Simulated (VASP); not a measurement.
Output of a VASP run:

**OUTCAR**
```
 ion  position               nearest neighbor table
   1  0.000  0.000  0.000-   2 2.72   2 2.72   2 2.72   2 2.72   2 2.72   2 2.72
   2  0.500  0.500  0.500-   1 2.72   1 2.72   1 2.72   1 2.72   1 2.72   1 2.72
  LATTYP: Found a face centered cubic cell.
 ALAT       =     5.4469491012
 Subroutine PRICEL returns:
 Original cell was already a primitive cell.
 Subroutine GETGRP returns: Found 48 space group operations
The static configuration has the point symmetry O_h .
The dynamic configuration has the point symmetry O_h .
 Subroutine INISYM returns: Found 48 space group operations
 Subroutine IBZKPT returns following result:
 Found     56 irreducible k-points:

 Following reciprocal coordinates:
            Coordinates               Weight
  0.000000  0.000000  0.000000      1.000000
  0.090909  0.000000  0.000000      8.000000
  0.181818  0.000000  0.000000      8.000000
  0.272727  0.000000  0.000000      8.000000
  0.363636  0.000000  0.000000      8.000000
  0.454545  0.000000  0.000000      8.000000
  0.090909  0.090909  0.000000      6.000000
  0.181818  0.090909  0.000000     24.000000
  0.272727  0.090909  0.000000     24.000000
  0.363636  0.090909  0.000000     24.000000
  0.454545  0.090909  0.000000     24.000000
 -0.454545  0.090909  0.000000     24.000000
 -0.363636  0.090909  0.000000     24.000000
 -0.272727  0.090909  0.000000     24.000000
 -0.181818  0.090909  0.000000     24.000000
 -0.090909  0.090909  0.000000     12.000000
  0.181818  0.181818  0.000000      6.000000
  0.272727  0.181818  0.000000     24.000000
  0.363636  0.181818  0.000000     24.000000
  0.454545  0.181818  0.000000     24.000000
 -0.454545  0.181818  0.000000     24.000000
 -0.363636  0.181818  0.000000     24.000000
 -0.272727  0.181818  0.000000     24.000000
 -0.181818  0.181818  0.000000     12.000000
  0.272727  0.272727  0.000000      6.000000
  0.363636  0.272727  0.000000     24.000000
  0.454545  0.272727  0.000000     24.000000
 -0.454545  0.272727  0.000000     24.000000
 -0.363636  0.272727  0.000000     24.000000
 -0.272727  0.272727  0.000000     12.000000
  0.363636  0.363636  0.000000      6.000000
  0.454545  0.363636  0.000000     24.000000
 -0.454545  0.363636  0.000000     24.000000
 -0.363636  0.363636  0.000000     12.000000
  0.454545  0.454545  0.000000      6.000000
 -0.454545  0.454545  0.000000     12.000000
  0.272727  0.181818  0.090909     24.000000
  0.363636  0.181818  0.090909     48.000000
  0.454545  0.181818  0.090909     48.000000
 -0.454545  0.181818  0.090909     48.000000
 Subroutine IBZKPT_HF returns following result:
   k-points           NKPTS =     56   k-points in BZ     NKDIM =     56   number of bands    NBANDS=     24
   number of dos      NEDOS =   1001   number of ions     NIONS =      2
   total plane-waves  NPLWV =  21952
   dimension x,y,z NGX =    28 NGY =   28 NGZ =   28
   dimension x,y,z NGXF=    56 NGYF=   56 NGZF=   56
   ions per type =               1   1
   PREC   = accura    normal or accurate (medium, high low for compatibility)
   ISTART =      0    job   : 0-new  1-cont  2-samecut
   ICHARG =      2    charge: 1-file 2-atom 10-const
   ISPIN  =      1    spin polarized calculation?
   LNONCOLLINEAR =      F non collinear calculations
   LSORBIT =      F    spin-orbit coupling
   INIWAV =      1    electr: 0-lowe 1-rand  2-diag
   ENCUT  =  400.0 eV  29.40 Ry    5.42 a.u.   6.28  6.28  6.28*2*pi/ulx,y,z
   NELM   =    100;   NELMIN=  2; NELMDL= -5     # of ELM steps
   EDIFF  = 0.1E-06   stopping-criterion for ELM
   LREAL  =      F    real-space projection
   NLSPLINE    = F    spline interpolate recip. space projectors
   LMAXMIX     =    4 max onsite mixed and CHGCAR
   VOSKOWN=      0    Vosko Wilk Nusair interpolation
   EDIFFG = 0.1E-05   stopping-criterion for IOM
   NSW    =      0    number of steps for IOM
   NBLOCK =      1;   KBLOCK =      1    inner block; outer block
...
```

OSZICAR:
```
       N       E                     dE             d eps       ncg     rms          rms(c)
DAV:   1     0.570352135461E+01    0.57035E+01   -0.27349E+03  2856   0.221E+02
DAV:   2    -0.215795309682E+02   -0.27283E+02   -0.26189E+02  3488   0.607E+01
DAV:   3    -0.224598613704E+02   -0.88033E+00   -0.87786E+00  3432   0.101E+01
DAV:   4    -0.224627435193E+02   -0.28821E-02   -0.28820E-02  3112   0.627E-01
DAV:   5    -0.224627593131E+02   -0.15794E-04   -0.15794E-04  3504   0.466E-02    0.340E+00
DAV:   6    -0.210957741911E+02    0.13670E+01   -0.50013E-01  2984   0.224E+00    0.250E+00
DAV:   7    -0.209108291970E+02    0.18494E+00   -0.35136E-01  2880   0.124E+00    0.822E-01
DAV:   8    -0.210605697611E+02   -0.14974E+00   -0.19155E-01  2720   0.126E+00    0.609E-01
DAV:   9    -0.211209158240E+02   -0.60346E-01   -0.13529E-02  2984   0.459E-01    0.129E-01
DAV:  10    -0.211278065334E+02   -0.68907E-02   -0.54888E-03  3160   0.301E-01    0.919E-02
DAV:  11    -0.211305341641E+02   -0.27276E-02   -0.45284E-03  2816   0.202E-01    0.858E-02
DAV:  12    -0.211311358701E+02   -0.60171E-03   -0.15728E-03  2872   0.123E-01    0.183E-02
DAV:  13    -0.211315089656E+02   -0.37310E-03   -0.12229E-04  3200   0.495E-02    0.874E-03
DAV:  14    -0.211315025834E+02    0.63823E-05   -0.45146E-06  3264   0.897E-03    0.615E-03
DAV:  15    -0.211315140943E+02   -0.11511E-04   -0.73484E-07  3104   0.395E-03    0.480E-03
DAV:  16    -0.211314986082E+02    0.15486E-04   -0.44020E-07  3352   0.299E-03    0.306E-04
DAV:  17    -0.211315008856E+02   -0.22774E-05   -0.52811E-08  3128   0.986E-04    0.253E-04
DAV:  18    -0.211315003113E+02    0.57430E-06   -0.17532E-09  1816   0.136E-04    0.160E-04
DAV:  19    -0.211315013444E+02   -0.10331E-05   -0.40993E-09  1640   0.284E-04    0.929E-05
DAV:  20    -0.211315010959E+02    0.24848E-06   -0.59808E-10  1664   0.119E-04    0.427E-05
DAV:  21    -0.211315011687E+02   -0.72727E-07   -0.13810E-10  1624   0.550E-05
   1 F= -.21131501E+02 E0= -.21131501E+02  d E =-.107327E-29
 imaginary and real dielectric function
```

**OUTCAR**
```
------------------------ aborting loop because EDIFF is reached ----------------------------------------
  FORCE on cell =-STRESS in cart. coord.  units (eV):
  Direction    XX          YY          ZZ          XY          YZ          ZX
  --------------------------------------------------------------------------------------
  Total        0.0170707      0.0170707      0.0170707     -0.0000000     -0.0000000     -0.0000000
  in kB        0.6769565      0.6769565      0.6769565     -0.0000000     -0.0000000     -0.0000000
  external PRESSURE =       0.6769565 kB  Pullay stress =       0.0000000 kB
  volume of cell :       40.40
      direct lattice vectors                 reciprocal lattice vectors
     0.000000000  2.723474551  2.723474551    -0.183589011  0.183589011  0.183589011
     2.723474551  0.000000000  2.723474551     0.183589011 -0.183589011  0.183589011
     2.723474551  2.723474551  0.000000000     0.183589011  0.183589011 -0.183589011
 POSITION                                       TOTAL-FORCE (eV/Angst)
 -----------------------------------------------------------------------------------
      0.00000      0.00000      0.00000         0.000000     -0.000000     -0.000000
      2.72347      2.72347      2.72347        -0.000000      0.000000      0.000000
 -----------------------------------------------------------------------------------
    total drift:                                0.000000      0.000000      0.000000
  FREE ENERGIE OF THE ION-ELECTRON SYSTEM (eV)
  ---------------------------------------------------
  free  energy   TOTEN  =       -21.1315011687 eV

  energy  without entropy=      -21.1315011687  energy(sigma->0) =      -21.13150117

 plasma frequency squared (from intraband transitions) (eV^2)
  --------------------------------------------------------------------------------------
       0.000       0.000       0.000
       0.000       0.000       0.000
       0.000       0.000       0.000

 plasma frequency squared (from interband transitions, int dw w eps(2)(w)) (eV^2)
  --------------------------------------------------------------------------------------
     280.241       0.000       0.000       0.000       0.000      -0.000
       0.000      -0.000     280.241       0.000       0.000      -0.000
       0.000       0.000       0.000       0.000     280.241       0.000
```
(Selected blocks of OUTCAR.)

### POSCAR
```
MgSe
1
   -0.0000000000     2.7234745506     2.7234745506
    2.7234745506     0.0000000000     2.7234745506
    2.7234745506     2.7234745506     0.0000000000
Mg Se
1 1
Direct
  0.0000000000   0.0000000000   0.0000000000
  0.5000000000   0.5000000000   0.5000000000
```

Problem. Write an INCAR and KPOINTS that could have produced this output.

Solution. This is not unique; one that fits is the input of the run itself, r2SCAN+rVV10, plane waves, VASP's PBE PAW potentials (set 64).

KPOINTS:
```
Automatic mesh
0
gamma
 11 11 11
0 0 0
```

**INCAR**
```
ENCUT  =  400   ! plane-wave cut-off (eV)
LPEAD  =  .True.
LMIXTAU  =  .True.
LCHARG  =  .False.
CPARAM  =  0.0093
METAGGA  =  R2SCAN
CSHIFT  =  0.1
LUSE_VDW  =  .True.
LMAXMIX  =  4   ! l cut-off of mixed one-centre charges
SYSTEM  =  MgSe
NELM  =  100
NEDOS  =  1001
EDIFF  =  1E-7   ! SCF stop (eV)
LWAVE  =  .False.
ALGO  =  Normal   ! blocked Davidson
SIGMA  =  0.01
ISMEAR  =  0   ! Gaussian
LOPTICS  =  .True.
BPARAM  =  11.95
NBANDS  =  24
LREAL  =  .False.   ! projection in real space or not
PREC  =  Accurate
LASPH  =  .True.
```

POTCAR, in this order: Mg Se (PBE.64 set). Program: vasp_std.

The structure comes from a measured MgSe entry (Fm-3m) of the Crystallography Open Database, whose conditions weren't checked. It was relaxed first.
